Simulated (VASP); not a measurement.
A run of VASP 6.6.1 is set up as follows.

INCAR

```
PREC = Accurate ; ENCUT = 520
EDIFF = 1E-6 ; ISMEAR = 0
SIGMA = 0.1 ; LREAL = F
LASPH = T ; NELM = 100
ALGO = Fast ; ISIF = 2
LWAVE = F ; LCHARG = F
LDIPOL = T ; IDIPOL = 3
DIPOL = 0.5 0.5 0.458 ; GGA = PE
IVDW = 12 ; NBANDS = 24
```

KPOINTS

```
regular mesh
0
Gamma
  12 12 1
```

File POSCAR:

```
SiPbCl2
1.0
    4.5672120376      0.0000000000      0.0000000000
   -2.2836060188      3.9553216491      0.0000000000
    0.0000000000      0.0000000000     34.7333333376
Si Pb Cl
1 1 2
Direct
    0.3333333333      0.6666666667      0.4708040671
    0.6666666667      0.3333333333      0.4504412567
    0.3333333333      0.6666666667      0.5311921057
    0.6666666667      0.3333333333      0.3800961594
```

Potentials or basis: VASP PAW PBE potentials, release 64 (Si, Pb_d, Cl).

Launch:

```sh
$ cat potpaw_PBE.64/Si/POTCAR potpaw_PBE.64/Pb_d/POTCAR potpaw_PBE.64/Cl/POTCAR > POTCAR
$ mpirun -np 1 vasp_std > vasp.out
```

(1) Estimate the largest force.

(2) What does it give for the dispersion energy per atom?

(3) Predict the band gap on the k mesh.

Answers

(1) 0.042 eV/Å.

(2) -0.142 eV.

(3) none (metal or under the smearing width).

The PBE+D3(BJ) single point behind this (4 atoms in its input) needed 11 min (wall time) on one MPI rank of Intel Xeon Platinum 8559C (Emerald Rapids). The host was shared with other jobs.
